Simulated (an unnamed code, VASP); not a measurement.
Two plane-wave programs on Ga2PN

INCAR

```
ALGO = Normal
EDIFF = 1E-7
ENCUT = 520
GGA = PE
ISIF = 2
ISMEAR = -1
LASPH = T
LCHARG = F
LREAL = F
LWAVE = F
NBANDS = 26
NELM = 100
PREC = Accurate
SIGMA = 0.02
```

Contents of KPOINTS:

```
k-points
0
Gamma
  6 6 4
```

POSCAR

```
Ga2PN
1.0
    3.3520943031      0.0000000000      0.0000000000
    0.0000000000      3.3520943031      0.0000000000
    0.0000000000      0.0000000000      4.7326784216
N Ga P
1 2 1
Direct
    0.0000000000      0.0000000000      0.0000000000
    0.0000000000      0.0000000000      0.5000000000
    0.5000000000      0.5000000000      0.0000000000
    0.5000000000      0.5000000000      0.5000000000
```

Input for the unnamed code:

```yaml
crystal:
  lattice:
    - [3.3520943031, 0.0, 0.0]
    - [0.0, 3.3520943031, 0.0]
    - [0.0, 0.0, 4.7326784216]
  atoms:
    - { symbol: "N", position: [0.0, 0.0, 0.0] }
    - { symbol: Ga, position: [0.0, 0.0, 0.5] }
    - { symbol: P, position: [0.5, 0.5, 0.5] }
    - { symbol: Ga, position: [0.5, 0.5, 0.0] }
kpoints:
  mp_grid: { grid: [6, 6, 4] }
hamiltonian:
  xc: pbe
scf:
  occupations: { method: fermi_dirac, width: 0.02 }
  n_extra_bands: 5
  mixing: { preconditioner: kerker }
output:
  forces: true
  stress: true
  eigenvalues: true
```

Alike in both runs: task single point; functional PBE; k mesh 6 × 6 × 4; occupations fermi-dirac, width 0.02 eV; no spin polarisation.

```csv
,VASP,unnamed code
version,VASP 6.6.1,unnamed code
potentials or method,"VASP PAW PBE potentials, release 64 (N, Ga_d, P)",plane waves
plane-wave cutoff (eV),520,420
valence electrons in the cell,36,36
```

|  | VASP | unnamed code | unnamed code less VASP |
| --- | --- | --- | --- |
| pressure (GPa) | 4.6 | 4.5 | -0.14 |
| largest component of the traceless stress (GPa) | 1.81 | 1.80 | -0.010 |

Run times:

- unnamed code: 0.77 s of wall time on 4 threads of an Arm Neoverse V2, started by `dft run input.yaml --threads 4 --pin off --max-ram 3686MiB --backend cpu --events-out ev --progress --plain --runs-dir out`.

Each run was timed once on a host shared with other jobs, which can slow it. A run may also have computed things that aren't shown. The unnamed code was a development build.
